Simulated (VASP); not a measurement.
A run of VASP 6.6.1:

INCAR

```
PREC     = Normal         # precision mode
ENCUT    = 520            # plane-wave cutoff, eV
EDIFF    = 1E-5           # SCF threshold, eV
ISMEAR   = 0              # smearing method
SIGMA    = 0.15           # smearing width, eV
LREAL    = Auto         
LASPH    = True           # aspherical terms in the spheres
NELM     = 80             # most SCF steps
ALGO     = Fast           # electronic algorithm
ISIF     = 3              # what is computed and relaxed
LWAVE    = False          # write WAVECAR
LCHARG   = False          # write CHGCAR
GGA      = PE             # functional
IBRION   = 2              # ionic algorithm
NSW      = 110            # ionic steps
EDIFFG   = -0.03          # ionic threshold
ISYM     = 0            
KPAR     = 4
```

File KPOINTS:

```
Automatic mesh
0
Gamma
  7 4 3
```

File POSCAR:

```
Ga2SnO
1.0
    3.0915021800      0.1072228200      0.0210012000
    0.2144456300      6.1092119000      0.0207613000
    0.0559141600      0.0276377100      8.3842966100
Ga Sn O
4 2 2
Direct
    0.5001283900      0.0125599700      0.6742869000
    0.5540455100      0.4937949500      0.6479714700
    0.0175556700      0.2545306800      0.3371438500
    0.9988611600      0.7337144300      0.3273813300
    0.0229947600      0.0273105700      0.9944134900
    0.0007102700      0.5178314500      0.9947057800
    0.4895262700      0.2188200100      0.4915714500
    0.5017876700      0.7588693100      0.4938017000
```

Potentials or basis: VASP PAW PBE potentials, release 64 (Ga_d, Sn_d, O).

Launch:

```bash
$ cat potpaw_PBE.64/Ga_d/POTCAR potpaw_PBE.64/Sn_d/POTCAR potpaw_PBE.64/O/POTCAR > POTCAR
$ mpirun -np 4 vasp_std > vasp.out
```

Hardware: 4 MPI ranks on Intel(R) Xeon(R) Platinum 8488C (Sapphire Rapids), with other jobs on the host.

How long does it take, and how much memory?

It took 32 min on 4 MPI ranks on Intel(R) Xeon(R) Platinum 8488C (Sapphire Rapids) (shared host), peak memory 0.33 GiB a rank. Counts: scf iterations 447, k points 43, ion steps 74.
